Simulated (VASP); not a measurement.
# TiFe4 (Pm-3m) in VASP: reference runs

How does TiFe4 come out in PBE? The cell is run as given.

Everything below comes from runs of VASP 6.6.1. Logs are shortened: lines on timing, memory, paths and dates and some standing lists are left out, and cuts for length are marked.

## 1. The crystal as given

Symmetry: Pm-3m, No. 221, cubic system. The conventional cell has a = 3.878 Å, b = 3.878 Å, c = 3.878 Å, α = 90.00°, β = 90.00°, γ = 90.00°. Ti (site symmetry m-3m) is surrounded by 6 Fe at 1.94 Å. Around Fe (site symmetry 4/mmm) lie 2 Ti at 1.94 Å. Fe (site symmetry m-3m) is surrounded by 12 Fe at 2.74 Å.

The cell was built by a generator and needn't be a form met in nature.

## 2. Single point, PBE, collinear spin, ferromagnetic start

The input, INCAR:

```
SYSTEM = TiFe4
ALGO = Normal ; EDIFF = 1E-7
ENCUT = 520 ; GGA = PE
ISIF = 2 ; ISMEAR = -1
ISPIN = 2 ; LASPH = .TRUE.
LCHARG = .FALSE. ; LMAXMIX = 4
LORBIT = 11 ; LREAL = .FALSE.
LWAVE = .FALSE. ; MAGMOM = 1 3 3 3 3
NBANDS = 34 ; NELM = 100
PREC = Accurate ; SIGMA = 0.05
```

The input, KPOINTS:

```
k-points
0
G
  7 7 7
  0 0 0
```

The input, POSCAR:

```
TiFe4
1.0
    3.8784535200      0.0000000000      0.0000000000
    0.0000000000      3.8784535200      0.0000000000
    0.0000000000      0.0000000000      3.8784535200
Ti Fe
1 4
Direct
    0.0000000000      0.0000000000      0.0000000000
    0.5000000000      0.0000000000      0.0000000000
    0.0000000000      0.5000000000      0.0000000000
    0.0000000000      0.0000000000      0.5000000000
    0.5000000000      0.5000000000      0.5000000000
```

Potentials or basis: VASP PAW PBE potentials, release 64 (Ti_sv, Fe).

The run is started by

```
cat potpaw_PBE.64/Ti_sv/POTCAR potpaw_PBE.64/Fe/POTCAR > POTCAR
mpirun -np 1 vasp_std > vasp.out
```

OUTCAR:

```text
SYSTEM = TiFe4
   EDIFF = 1E-7
   ENCUT = 520
   GGA = PE
   ISIF = 2
   ISMEAR = -1
   ISPIN = 2
   LASPH = .TRUE.
   LORBIT = 11
   LREAL = .FALSE.
   NELM = 100
   PREC = Accurate

 ion  position               nearest neighbor table
   1  0.000  0.000  0.000-   2 1.94   3 1.94   4 1.94   4 1.94   3 1.94   2 1.94
   2  0.500  0.000  0.000-   1 1.94   1 1.94   4 2.74   5 2.74   4 2.74   5 2.74   3 2.74   5 2.74
                             5 2.74   3 2.74   3 2.74   4 2.74   4 2.74   3 2.74
   3  0.000  0.500  0.000-   1 1.94   1 1.94   4 2.74   5 2.74   4 2.74   5 2.74   2 2.74   2 2.74
                             4 2.74   4 2.74   2 2.74   5 2.74   5 2.74   2 2.74
   4  0.000  0.000  0.500-   1 1.94   1 1.94   3 2.74   5 2.74   2 2.74   2 2.74   3 2.74   3 2.74
                             5 2.74   3 2.74   2 2.74   5 2.74   2 2.74   5 2.74
   5  0.500  0.500  0.500-   2 2.74   3 2.74   4 2.74   2 2.74   3 2.74   2 2.74   4 2.74   2 2.74
                             3 2.74   4 2.74   3 2.74   4 2.74

  LATTYP: Found a simple cubic cell.
 ALAT       =     3.8784535200

  Lattice vectors:

 A1 = (   3.8784535200,   0.0000000000,   0.0000000000)
 A2 = (   0.0000000000,   3.8784535200,   0.0000000000)
 A3 = (   0.0000000000,   0.0000000000,   3.8784535200)

Analysis of symmetry for initial positions (statically):
=====================================================================
 Subroutine PRICEL returns:
 Original cell was already a primitive cell.

 Routine SETGRP: Setting up the symmetry group for a
 simple cubic supercell.

 Subroutine GETGRP returns: Found 48 space group operations
 (whereof 48 operations were pure point group operations)
 out of a pool of 48 trial point group operations.

The static configuration has the point symmetry O_h .

Analysis of symmetry for dynamics (positions and initial velocities):
=====================================================================
 Subroutine PRICEL returns:
 Original cell was already a primitive cell.

 Routine SETGRP: Setting up the symmetry group for a
 simple cubic supercell.

 Subroutine GETGRP returns: Found 48 space group operations
 (whereof 48 operations were pure point group operations)
 out of a pool of 48 trial point group operations.

The dynamic configuration has the point symmetry O_h .

Analysis of structural, dynamic, and magnetic symmetry:
=====================================================================
 Subroutine PRICEL returns:
 Original cell was already a primitive cell.

 Routine SETGRP: Setting up the symmetry group for a
 simple cubic supercell.

 Subroutine GETGRP returns: Found 48 space group operations
 (whereof 48 operations were pure point group operations)
 out of a pool of 48 trial point group operations.

The overall configuration has the point symmetry O_h .

 Subroutine INISYM returns: Found 48 space group operations
 (whereof 48 operations are pure point group operations),
 and found     1 'primitive' translations

----------------------------------------------------------------------------------------

                                     Primitive cell

  volume of cell :      58.3413

  direct lattice vectors                    reciprocal lattice vectors
     3.878453520  0.000000000  0.000000000     0.257834726  0.000000000  0.000000000
     0.000000000  3.878453520  0.000000000     0.000000000  0.257834726  0.000000000
     0.000000000  0.000000000  3.878453520     0.000000000  0.000000000  0.257834726

  length of vectors
     3.878453520  3.878453520  3.878453520     0.257834726  0.257834726  0.257834726

  position of ions in fractional coordinates (direct lattice)
     0.000000000  0.000000000  0.000000000
     0.500000000  0.000000000  0.000000000
     0.000000000  0.500000000  0.000000000
     0.000000000  0.000000000  0.500000000
     0.500000000  0.500000000  0.500000000

  ion indices of the primitive-cell ions
   primitive index   ion index
                 1           1
                 2           2
                 3           3
                 4           4
                 5           5

----------------------------------------------------------------------------------------

 KPOINTS: k-points

[... 29 lines left out ...]
  0.285714  0.142857  0.000000     24.000000
[... 12 lines left out ...]
  0.428571  0.428571  0.285714     24.000000
  0.428571  0.428571  0.428571      8.000000
   k-points           NKPTS =     20   k-points in BZ     NKDIM =     20   number of bands    NBANDS=     34
   number of dos      NEDOS =    301   number of ions     NIONS =      5
   total plane-waves  NPLWV =  27000
   dimension x,y,z NGX =    30 NGY =   30 NGZ =   30
   dimension x,y,z NGXF=    60 NGYF=   60 NGZF=   60
   ions per type =               1   4
   NGX,Y,Z   is equivalent  to a cutoff of  12.86, 12.86, 12.86 a.u.
   NGXF,Y,Z  is equivalent  to a cutoff of  25.72, 25.72, 25.72 a.u.
 SYSTEM =  TiFe4
   PREC   = accura    normal or accurate (medium, high low for compatibility)
   ISTART =      0    job   : 0-new  1-cont  2-samecut
   ICHARG =      2    charge: 1-file 2-atom 10-const
   ISPIN  =      2    spin polarized calculation?
   LNONCOLLINEAR =      F non collinear calculations
   LSORBIT =      F    spin-orbit coupling
   LASPH  =      T    aspherical Exc in radial PAW
   ENCUT  =  520.0 eV  38.22 Ry    6.18 a.u.   7.21  7.21  7.21*2*pi/ulx,y,z
   NELM   =    100;   NELMIN=  2; NELMDL= -5     # of ELM steps
   EDIFF  = 0.1E-06   stopping-criterion for ELM
   LREAL  =      F    real-space projection
   EDIFFG = 0.1E-05   stopping-criterion for IOM
   NSW    =      0    number of steps for IOM
   IBRION =     -1    ionic relax: 0-MD 1-quasi-New 2-CG
   NFREE  =      0    steps in history (QN), initial steepest desc. (CG)
   ISIF   =      2    stress and relaxation
   ISYM   =      2    0-nonsym 1-usesym 2-fastsym
   POTIM  = 0.5000    time-step for ionic-motion
   TEBEG  =    0.0;   TEEND  =   0.0 temperature during run
   PSTRESS=    0.0 pullay stress
   NELECT =      44.0000    total number of electrons
   NUPDOWN=      -1.0000    fix difference up-down
   EMIN   =  10.00;   EMAX   =-10.00  energy-range for DOS
   EFERMI =   0.00;   METHOD = LEGACY
   ISMEAR =    -1;   SIGMA  =   0.05  broadening in eV -4-tet -1-fermi 0-gaus
   EFERMI_NEDOS =   21; number of points for ismear=-14 and -15
   IALGO  =     38    algorithm
   IMIX   =      4    mixing-type and parameters
     AMIX     =   0.40;   BMIX     =  1.00
     AMIX_MAG =   1.60;   BMIX_MAG =  1.00
  volume/ion in A,a.u.               =      11.67        78.74
  Fermi-wavevector in a.u.,A,eV,Ry     =   1.490163  2.816000 30.212907  2.220586
  Thomas-Fermi vector in A             =   2.602980
   LORBIT       =     11    0 simple, 1 ext, 2 COOP (PROOUT), +10 PAW based schemes
   GGA     = PE    functional components
   LHFCALC =     F    Hartree Fock is set to
   AEXX    =    0.0000 exact exchange contribution
   IVDW    =     0    specifies the selected vdW correction
   LEPSILON=     F    determine dielectric tensor
   LRPA    =     F    only Hartree local field effects (RPA)
 spin polarized calculation
  energy-cutoff  :      520.00
  volume of cell :       58.34
 maximum number of plane-waves:      1588
 NGX is ok and might be reduce to    30
   NGX = 15   NGY = 15   NGZ = 15

 number of electron      44.0000000 magnetization      13.0000000

 number of electron      43.9999986 magnetization       7.0229667

 Free energy of the ion-electron system (eV)
  ---------------------------------------------------
  ext. energy  EPLUGINS =         0.00000000
  ---------------------------------------------------
  free energy    TOTEN  =       -32.44637650 eV

  energy without entropy =      -32.40789867  energy(sigma->0) =      -32.42713758

 E-fermi :   7.0902     XC(G=0): -12.8609

 val. band max:        7.0396179931   @ k =   0.4286   0.2857   0.2857
 cond. band min:       7.0917143255   @ k =   0.2857   0.1429   0.0000
 fundamental gap:      0.0520963324
 Fermi energy:         7.0901970743

 spin component 1

 k-point     1 :       0.0000    0.0000    0.0000
  band No.  band energies     occupation
      1     -48.7586      1.00000
      2     -25.1108      1.00000
      3     -25.1108      1.00000
      4     -25.1108      1.00000
      5      -0.6397      1.00000
      6       1.4474      1.00000
[... 729 lines left out ...]
     33      11.0918      0.00000
     34      11.9549      0.00000
 Fermi energy:         7.0901970743

 spin component 2

 k-point     1 :       0.0000    0.0000    0.0000
  band No.  band energies     occupation
      1     -49.0324      1.00000
      2     -25.3833      1.00000
      3     -25.3833      1.00000
      4     -25.3833      1.00000
      5      -0.4964      1.00000
      6       2.1187      1.00000
[... 729 lines left out ...]
     33      11.1925      0.00000
     34      13.0187      0.00000

------------------------ aborting loop because EDIFF is reached ----------------------------------------

  FORCE on cell =-STRESS in cart. coord.  units (eV):
  Direction    XX          YY          ZZ          XY          YZ          ZX
  --------------------------------------------------------------------------------------
  -------------------------------------------------------------------------------------
  Total       18.1432533     18.1432533     18.1432533      0.0000000      0.0000000     -0.0000000
  in kB      498.2530574    498.2530574    498.2530574      0.0000000      0.0000000     -0.0000000
  external PRESSURE =     498.2530574 kB  Pullay stress =       0.0000000 kB

 VOLUME and BASIS-vectors are now :
 -----------------------------------------------------------------------------
  energy-cutoff  :      520.00
  volume of cell :       58.34
      direct lattice vectors                 reciprocal lattice vectors
     3.878453520  0.000000000  0.000000000     0.257834726  0.000000000  0.000000000
     0.000000000  3.878453520  0.000000000     0.000000000  0.257834726  0.000000000
     0.000000000  0.000000000  3.878453520     0.000000000  0.000000000  0.257834726

 POSITION                                       TOTAL-FORCE (eV/Angst)
 -----------------------------------------------------------------------------------
      0.00000      0.00000      0.00000         0.000000      0.000000      0.000000
      1.93923      0.00000      0.00000         0.000000      0.000000      0.000000
      0.00000      1.93923      0.00000         0.000000      0.000000      0.000000
      0.00000      0.00000      1.93923         0.000000      0.000000      0.000000
      1.93923      1.93923      1.93923         0.000000      0.000000      0.000000
 -----------------------------------------------------------------------------------
    total drift:                                0.000000     -0.000000      0.000000

  FREE ENERGIE OF THE ION-ELECTRON SYSTEM (eV)
  ---------------------------------------------------
  free  energy   TOTEN  =       -32.4463765011 eV

  energy  without entropy=      -32.4078986671  energy(sigma->0) =      -32.42713758

 total charge

# of ion       s       p       d       tot
------------------------------------------
    1        2.395   6.308   3.155  11.859
    2        0.484   0.488   6.721   7.693
    3        0.484   0.488   6.721   7.693
    4        0.484   0.488   6.721   7.693
    5        0.376   0.377   6.087   6.839
--------------------------------------------------
tot          4.224   8.148  29.405  41.777

 magnetization (x)

# of ion       s       p       d       tot
------------------------------------------
    1       -0.013   0.018  -0.333  -0.329
    2       -0.018  -0.036   1.547   1.492
    3       -0.018  -0.036   1.547   1.492
    4       -0.018  -0.036   1.547   1.492
    5        0.006  -0.003   2.857   2.860
--------------------------------------------------
tot         -0.062  -0.094   7.164   7.008
```

Wall time 2.6 min (1 thread of AMD EPYC 7R13 (Zen 3), shared host); peak memory 0.19 GiB.

Results:

| Quantity | Value |
| --- | --- |
| Free energy | -32.4464 eV |
| Pressure | 49.8 GPa |
| Band gap on the k mesh | none (metal or under the smearing width) |
| Net moment | 7.02 μB per cell |
| Site moments | Ti -0.33; Fe +1.49, +2.86 μB |
| Valence electrons inside the program's atomic spheres | Ti 11.86; Fe 7.69, 6.84 |

Caveat: the pressure on the cell as given is tens of GPa.
